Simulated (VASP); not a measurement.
## LaP (strained zincblende): a r²SCAN single-point calculation in VASP

INCAR

```
NSW = 0
ALGO = Normal
LELF = .TRUE.
LASPH = .TRUE.
METAGGA = R2SCAN
LWAVE = .FALSE.
LREAL = .FALSE.
SIGMA = 0.01
EDIFF = 1E-7
ISIF = 2
NELM = 120
LCHARG = .TRUE.
NBANDS = 15
PREC = Accurate
ISMEAR = 0
IBRION = -1
ENCUT = 520
```

KPOINTS

```
KPOINTS created by Atomic Simulation Environment
0
Gamma
6 6 6
0 0 0
```

KPOINTS_OPT

```
special points
6
Reciprocal
0.0000000000 0.0000000000 0.0000000000 1
-0.5000000000 -0.5000000000 0.0000000000 1
-0.3750000000 -0.3750000000 0.2500000000 1
-0.3750000000 0.0000000000 0.3750000000 1
0.0000000000 0.0000000000 0.5000000000 1
-0.5000000000 -0.2500000000 0.2500000000 1
```

POSCAR

```
La P
 1.0000000000000000
    -0.3416343606000000    3.1628149517000002    3.1628149517000002
     3.1628149517000002   -0.3416343606000000    3.1628149517000002
     3.1628149517000002    3.1628149517000002   -0.3416343606000000
 La  P
   1   1
Cartesian
 -0.0750262567802525 -0.0750262567802525 -0.0750262567802525
  1.5710251424802524  1.5710251424802524  1.5710251424802524
```

VASP ran with the recommended PBE PAW datasets (16 valence electrons in the cell).

Command

```
mpirun -np 1 vasp_std
```

From OUTCAR

```
k-points           NKPTS =     32   k-points in BZ     NKDIM =     32   number of bands    NBANDS=     15

   NELECT =      16.0000    total number of electrons

   dimension x,y,z NGX =    36 NGY =   36 NGZ =   36
   dimension x,y,z NGXF=    72 NGYF=   72 NGZF=   72

  energy-cutoff  :      520.00
  volume of cell :       73.49
      direct lattice vectors                 reciprocal lattice vectors
    -0.341634361  3.162814952  3.162814952    -0.134530217  0.150821321  0.150821321
     3.162814952 -0.341634361  3.162814952     0.150821321 -0.134530217  0.150821321
     3.162814952  3.162814952 -0.341634361     0.150821321  0.150821321 -0.134530217

 k-points in reciprocal lattice and weights: KPOINTS created by Atomic Simulation Env
   0.00000000  0.00000000  0.00000000       0.005
   0.16666667  0.00000000 -0.00000000       0.028
   0.33333333 -0.00000000 -0.00000000       0.028
   0.50000000 -0.00000000 -0.00000000       0.014
   0.16666667  0.16666667 -0.00000000       0.028
   0.33333333  0.16666667 -0.00000000       0.056
   0.50000000  0.16666667  0.00000000       0.056
  -0.33333333  0.16666667 -0.00000000       0.056
   ...

 E-fermi :   3.7148

 k-point     1 :       0.0000    0.0000    0.0000
  band No.  band energies     occupation
      1     -29.4215      2.00000
      2     -12.6240      2.00000
      3     -12.6224      2.00000
      4     -12.6224      2.00000
      5      -5.1211      2.00000
      6       2.2570      2.00000
      7       2.2570      2.00000
      8       2.8812      2.00000
      9       5.6966      0.00000
     10       6.7813      0.00000
     11       6.7813      0.00000
     12       6.9006      0.00000
     13       6.9273      0.00000
     14       6.9273      0.00000
     15       7.0083      0.00000

 k-point     2 :       0.1667    0.0000   -0.0000
  band No.  band energies     occupation
      1     -29.4180      2.00000
      2     -12.7066      2.00000
      3     -12.6264      2.00000
      4     -12.6253      2.00000
      5      -4.9695      2.00000
      6       2.1507      2.00000
      7       2.4049      2.00000
      8       2.9086      2.00000
      9       6.0651      0.00000
     10       6.4954      0.00000
     11       6.7391      0.00000
     12       6.8092      0.00000
     13       6.9362      0.00000
     14       6.9569      0.00000
     15       7.0158      0.00000

 k-point     3 :       0.3333   -0.0000   -0.0000
  band No.  band energies     occupation
      1     -29.4109      2.00000
      2     -12.8579      2.00000
      3     -12.6375      2.00000
      4     -12.6343      2.00000
      5      -4.6815      2.00000
      6       2.1215      2.00000
      7       2.7169      2.00000
      8       2.9796      2.00000
      9       6.2625      0.00000
     10       6.3540      0.00000
     11       6.7320      0.00000
     12       6.7649      0.00000
     13       6.9425      0.00000
     14       6.9613      0.00000
     15       7.0253      0.00000

 k-point     4 :       0.5000   -0.0000   -0.0000
  band No.  band energies     occupation
      1     -29.4074      2.00000
      2     -12.9303      2.00000
      3     -12.6436      2.00000
      4     -12.6382      2.00000
      5      -4.5461      2.00000
      6       2.2291      2.00000
      7       2.8784      2.00000
      8       2.9791      2.00000
      9       6.2988      0.00000
     10       6.3246      0.00000
     11       6.6234      0.00000
     12       6.7964      0.00000
     13       6.9134      0.00000
     14       6.9742      0.00000
     15       7.0313      0.00000

 k-point     5 :       0.1667    0.1667   -0.0000
  band No.  band energies     occupation
      1     -29.4158      2.00000
      2     -12.7151      2.00000
      3     -12.6514      2.00000
      4     -12.6331      2.00000
      5      -4.9204      2.00000
      6       2.0638      2.00000
      7       2.4948      2.00000
      8       2.9004      2.00000
      9       6.0683      0.00000
     10       6.3201      0.00000
     11       6.7936      0.00000
     12       6.8485      0.00000
     13       6.9041      0.00000
     14       7.0018      0.00000
     15       7.0135      0.00000

 k-point     6 :       0.3333    0.1667   -0.0000
  band No.  band energies     occupation
      1     -29.4094      2.00000
      2     -12.8363      2.00000
      3     -12.6657      2.00000
      4     -12.6457      2.00000
      5      -4.6831      2.00000
      6       1.9684      2.00000
      7       2.7465      2.00000
      8       3.0661      2.00000
      9       5.8105      0.00000
     10       6.5269      0.00000
     11       6.7616      0.00000
     12       6.8300      0.00000
     13       6.9249      0.00000
     14       6.9829      0.00000
     15       7.0439      0.00000

 k-point     7 :       0.5000    0.1667    0.0000
  band No.  band energies     occupation
      1     -29.4052      2.00000
      2     -12.9174      2.00000
      3     -12.6861      2.00000
      4     -12.6494      2.00000
      5      -4.4998      2.00000
      6       2.2000      2.00000
      7       2.7873      2.00000
      8       3.1853      2.00000
      9       5.8146      0.00000
     10       6.4508      0.00000
     11       6.6977      0.00000
     12       6.7988      0.00000
     13       6.9138      0.00000
     14       6.9760      0.00000
     15       7.0515      0.00000

 k-point     8 :      -0.3333    0.1667   -0.0000
  band No.  band energies     occupation
      1     -29.4074      2.00000
      2     -12.8752      2.00000
      3     -12.6992      2.00000
      4     -12.6410      2.00000
      5      -4.5400      2.00000
      6       2.3056      2.00000
      7       2.7076      2.00000
      8       3.1130      2.00000
      9       5.9659      0.00000
     10       6.4571      0.00000
     11       6.6179      0.00000
     12       6.7907      0.00000
     13       6.9195      0.00000
     14       6.9692      0.00000
     15       7.0448      0.00000

 k-point     9 :      -0.1667    0.1667    0.0000
  band No.  band energies     occupation
      1     -29.4138      2.00000
      2     -12.7640      2.00000
      3     -12.6762      2.00000
      4     -12.6291      2.00000
      5      -4.7727      2.00000
      6       2.1231      2.00000
      7       2.6304      2.00000
      8       2.9646      2.00000
      9       6.2467      0.00000
     10       6.4652      0.00000
     11       6.5414      0.00000
     12       6.8572      0.00000
     13       6.9215      0.00000
     14       6.9638      0.00000
     15       7.0273      0.00000

 k-point    10 :       0.3333    0.3333   -0.0000
  band No.  band energies     occupation
      1     -29.4044      2.00000
      2     -12.8780      2.00000
      3     -12.7084      2.00000
      4     -12.6613      2.00000
      5      -4.5566      2.00000
      6       1.7797      2.00000
      7       3.0633      2.00000
      8       3.2626      2.00000
      9       5.4802      0.00000
     10       6.6403      0.00000
     11       6.7625      0.00000
     12       6.8719      0.00000
     13       6.9011      0.00000
     14       7.0289      0.00000
     15       7.0297      0.00000

 k-point    11 :       0.5000    0.3333   -0.0000
  band No.  band energies     occupation
      1     -29.4009      2.00000
      2     -12.9261      2.00000
      3     -12.7373      2.00000
      4     -12.6665      2.00000
      5      -4.4253      2.00000
      6       1.9004      2.00000
      7       3.0892      2.00000
      8       3.4703      2.00000
      9       5.4479      0.00000
     10       6.5368      0.00000
     11       6.7571      0.00000
     12       6.8317      0.00000
     13       6.8923      0.00000
     14       7.0096      0.00000
     15       7.0617      0.00000

 k-point    12 :      -0.3333    0.3333    0.0000
  band No.  band energies     occupation
      1     -29.4024      2.00000
      2     -12.8983      2.00000
      3     -12.7610      2.00000
      4     -12.6562      2.00000
      5      -4.4106      2.00000
      6       2.2992      2.00000
      7       2.7603      2.00000
      8       3.4212      2.00000
      9       5.3733      0.00000
     10       6.5318      0.00000
     11       6.6697      0.00000
     12       6.8195      0.00000
     13       6.8980      0.00000
     14       6.9841      0.00000
     15       7.0755      0.00000

 k-point    13 :       0.5000    0.5000    0.0000
  band No.  band energies     occupation
      1     -29.3987      2.00000
      2     -12.9542      2.00000
      3     -12.7365      2.00000
      4     -12.6754      2.00000
      5      -4.3970      2.00000
      6       1.7390      2.00000
      7       3.4266      2.00000
      8       3.4396      2.00000
      9       5.5342      0.00000
     10       6.5972      0.00000
     11       6.7610      0.00000
     12       6.8178      0.00000
     13       6.8778      0.00000
     14       7.0442      0.00000
     15       7.0464      0.00000

 ...

  Total       -0.7418509     -0.7418509     -0.7418509      0.3412298      0.3412298      0.3412298
  in kB      -16.1732156    -16.1732156    -16.1732156      7.4392085      7.4392085      7.4392085
  external PRESSURE =     -16.1732156 kB  Pullay stress =       0.0000000 kB

 POSITION                                       TOTAL-FORCE (eV/Angst)
 -----------------------------------------------------------------------------------
      5.90897      5.90897      5.90897         0.001724      0.001724      0.001724
      1.57103      1.57103      1.57103        -0.001724     -0.001724     -0.001724
 -----------------------------------------------------------------------------------
    total drift:                                0.000383      0.000383      0.000383

  FREE ENERGIE OF THE ION-ELECTRON SYSTEM (eV)
  ---------------------------------------------------
  free  energy   TOTEN  =       -41.3283215122 eV

  energy  without entropy=      -41.3283215122  energy(sigma->0) =      -41.32832151
```

- gap between bands v and c: 1.69 eV
- least direct gap: 1.69 eV
- pressure: -1.6 GPa

Band v is the last that the valence electrons fill when counted band by band, and c is the next.

The run took about 79 s on one core of a shared host (Intel Xeon 6975P-C) and held 0.24 GiB at most.
